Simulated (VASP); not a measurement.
Computed with LDA (Ceperley-Alder, Perdew-Zunger), VASP's LDA PAW potentials (set 64) (plane waves; VASP).

VASP input:

### POSCAR
```
PtAs2
1
    5.8804500000     0.0000000000     0.0000000000
    0.0000000000     5.8804500000     0.0000000000
    0.0000000000     0.0000000000     5.8804500000
As Pt
8 4
Direct
  0.6170000000   0.8830000000   0.1170000000
  0.1170000000   0.6170000000   0.8830000000
  0.6170000000   0.6170000000   0.6170000000
  0.3830000000   0.3830000000   0.3830000000
  0.8830000000   0.1170000000   0.6170000000
  0.8830000000   0.3830000000   0.1170000000
  0.1170000000   0.8830000000   0.3830000000
  0.3830000000   0.1170000000   0.8830000000
  0.0000000000   0.5000000000   0.5000000000
  0.5000000000   0.0000000000   0.5000000000
  0.0000000000   0.0000000000   0.0000000000
  0.5000000000   0.5000000000   0.0000000000
```

### KPOINTS
```
Automatic mesh
0
Gamma
6 6 6
0 0 0
```

### INCAR
```
ALGO = Normal
ISMEAR = 0
LCHARG = .FALSE.
NEDOS = 601
LORBIT = 11   # lm-projected
EDIFF = 1E-6
SIGMA = 0.02   # width (eV)
LASPH = .TRUE.   # aspherical one-centre terms
LREAL = .FALSE.   # projection in real space or not
NELM = 100   # most electronic steps
SYSTEM = PtAs2
ISIF = 2   # forces and stress, cell fixed
LWAVE = .FALSE.
ENCUT = 300   # plane-wave cut-off (eV)
PREC = Accurate
LMAXMIX = 6
```

POTCAR, in this order: As Pt (LDA.64 set). Program: vasp_std.

The resulting files:

OSZICAR:
```
       N       E                     dE             d eps       ncg     rms          rms(c)
DAV:   1     0.297813275363E+03    0.29781E+03   -0.26004E+04  2336   0.951E+02
DAV:   2    -0.648687173383E+02   -0.36268E+03   -0.34712E+03  2744   0.220E+02
DAV:   3    -0.831992455785E+02   -0.18331E+02   -0.18016E+02  2728   0.488E+01
DAV:   4    -0.836021808939E+02   -0.40294E+00   -0.40071E+00  2768   0.715E+00
DAV:   5    -0.836132484260E+02   -0.11068E-01   -0.11060E-01  2720   0.108E+00    0.254E+01
DAV:   6    -0.804980194998E+02    0.31152E+01   -0.20657E+01  2640   0.251E+01    0.100E+01
DAV:   7    -0.799772412174E+02    0.52078E+00   -0.30666E+00  2544   0.998E+00    0.586E+00
DAV:   8    -0.798297950691E+02    0.14745E+00   -0.27963E-01  2672   0.208E+00    0.112E+00
DAV:   9    -0.798133128835E+02    0.16482E-01   -0.46752E-02  2600   0.126E+00    0.352E-01
DAV:  10    -0.798133907858E+02   -0.77902E-04   -0.42435E-03  2656   0.258E-01    0.112E-01
DAV:  11    -0.798133747949E+02    0.15991E-04   -0.67425E-04  2680   0.132E-01    0.226E-02
DAV:  12    -0.798133588225E+02    0.15972E-04   -0.10068E-04  2632   0.574E-02    0.675E-03
DAV:  13    -0.798133589663E+02   -0.14379E-06   -0.64583E-06  2504   0.104E-02
   1 F= -.79813359E+02 E0= -.79813359E+02  d E =-.164209E-12
```

OUTCAR:
```
------------------------ aborting loop because EDIFF is reached ----------------------------------------
  FORCE on cell =-STRESS in cart. coord.  units (eV):
  Direction    XX          YY          ZZ          XY          YZ          ZX
  --------------------------------------------------------------------------------------
  Total        7.8944202      7.8944202      7.8944202      0.0000000      0.0000000     -0.0000000
  in kB       62.2012538     62.2012538     62.2012538      0.0000000      0.0000000     -0.0000000
  external PRESSURE =      62.2012538 kB  Pullay stress =       0.0000000 kB
  volume of cell :      203.34
      direct lattice vectors                 reciprocal lattice vectors
     5.880450000  0.000000000  0.000000000     0.170055013  0.000000000  0.000000000
     0.000000000  5.880450000  0.000000000     0.000000000  0.170055013  0.000000000
     0.000000000  0.000000000  5.880450000     0.000000000  0.000000000  0.170055013
  FREE ENERGIE OF THE ION-ELECTRON SYSTEM (eV)
  ---------------------------------------------------
  free  energy   TOTEN  =       -79.8133589663 eV

  energy  without entropy=      -79.8133589663  energy(sigma->0) =      -79.81335897

 total charge

# of ion       s       p       d       tot
------------------------------------------
    1        1.234   1.508   0.088   2.830
    2        1.234   1.508   0.088   2.830
    3        1.234   1.508   0.088   2.830
    4        1.234   1.508   0.088   2.830
    5        1.234   1.508   0.088   2.830
    6        1.234   1.508   0.088   2.830
    7        1.234   1.508   0.088   2.830
    8        1.234   1.508   0.088   2.830
    9        0.741   0.871   8.074   9.685
   10        0.741   0.871   8.074   9.685
   11        0.741   0.871   8.074   9.685
   12        0.741   0.871   8.074   9.685
--------------------------------------------------
tot         12.835  15.543  33.003  61.381
```
(Selected blocks of OUTCAR.)

OUTCAR:
```
 val. band max:        8.1900165981   @ k =   0.3333   0.3333   0.0000

 cond. band min:       8.6490344352   @ k =   0.5000   0.5000   0.5000


 Fermi energy:         8.2839588655

 k-point     1 :       0.0000    0.0000    0.0000
  band No.  band energies     occupation
      1      -6.5544      2.00000
      2      -4.3940      2.00000
      3      -4.3940      2.00000
      4      -4.3940      2.00000
      5      -2.0643      2.00000
      6      -2.0643      2.00000
      7      -2.0643      2.00000
      8      -0.5379      2.00000
      9       1.3392      2.00000
     10       1.3392      2.00000
     11       1.3392      2.00000
     12       2.2122      2.00000
     13       2.2122      2.00000
     14       2.2122      2.00000
     15       2.5859      2.00000
     16       2.5859      2.00000
     17       3.1399      2.00000
     18       3.1399      2.00000
     19       3.1399      2.00000
     20       3.6448      2.00000
     21       3.6448      2.00000
     22       3.6448      2.00000
     23       4.1365      2.00000
     24       4.1365      2.00000
     25       4.1365      2.00000
     26       4.4590      2.00000
     27       4.4590      2.00000
     28       4.5013      2.00000
     29       4.5013      2.00000
     30       4.5866      2.00000
     31       4.6422      2.00000
     32       4.6422      2.00000
     33       4.6422      2.00000
     34       5.6077      2.00000
     35       5.6222      2.00000
     36       5.6222      2.00000
     37       5.6222      2.00000
     38       7.1380      2.00000
     39       7.1380      2.00000
     40       7.1380      2.00000
     41       8.9691      0.00000
     42       8.9691      0.00000
     43       8.9692      0.00000
     44       9.6582      0.00000
     45      12.4265      0.00000
     46      12.4265      0.00000
     47      12.4265      0.00000
     48      12.9583      0.00000

 k-point     2 :       0.1667    0.0000    0.0000
  band No.  band energies     occupation
...
```

At this cut-off the stress carries a Pulay error, which pulls relaxed volumes low.  Unless said otherwise, spin-orbit coupling is left out, though it shifts the bands of the heavy elements here.

The structure is a typed PtAs2 crystal. The cell was not relaxed at this level. The run is one of a series of settings (NEDOS = 601, KPOINTS 6×6×6 Γ-centred mesh against the base run), some of them coarse on purpose.
